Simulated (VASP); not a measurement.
All values below come from PBE GGA, VASP's PBE PAW potentials (set 64) (plane waves; VASP 6.6.1).

A VASP calculation is set up with these files.

**KPOINTS**
```
Automatic mesh
0
Gamma
13 13 13
0 0 0
```

### INCAR
```
! general
SYSTEM =TaC
PREC   =Accurate
ENCUT  =650   ! plane-wave cut-off (eV)
LREAL  =.FALSE.   ! projection in real space or not
LASPH  =.TRUE.   ! aspherical one-centre terms

! electronic loop
EDIFF  =1E-6   ! SCF stop (eV)
NELM   =100   ! most electronic steps
ALGO   =Normal
LMAXMIX=6   ! l cut-off of mixed one-centre charges

! smearing
ISMEAR =1   ! Methfessel-Paxton
SIGMA  =0.1   ! width (eV)

! functional
GGA    =PE   ! PBE

! ions
ISIF   =2

! output
LWAVE  =.FALSE.
LCHARG =.FALSE.
```

File POSCAR:
```
TaC
1
    0.0000000000     2.2300000000     2.2300000000
    2.2300000000     0.0000000000     2.2300000000
    2.2300000000     2.2300000000     0.0000000000
Ta C
1 1
Direct
  0.0000000000   0.0000000000   0.0000000000
  0.5000000000   0.5000000000   0.5000000000
```

POTCAR, in this order: Ta_pv C (PBE.64 set). Program: vasp_std.

**Question.** What will the output report for the number of irreducible k-points (NKPTS), number of bands (NBANDS), largest plane-wave count, number of space-group operations, FFT grid (NGX, NGY, NGZ)?

**Answer.** 
```yaml
number of irreducible k-points (NKPTS): 84
number of bands (NBANDS): 11
largest_plane_wave_count: 869
number_of_space_group_operations: 48
FFT grid (NGX, NGY, NGZ): 28 × 28 × 28
```

The compound is TaC in the rock salt structure. The cell was not relaxed at this level. The run is one of a series of settings (ENCUT = 650 against the base run), some of them coarse on purpose. The electron count is odd and the run is not spin-polarised, which forces a metal.
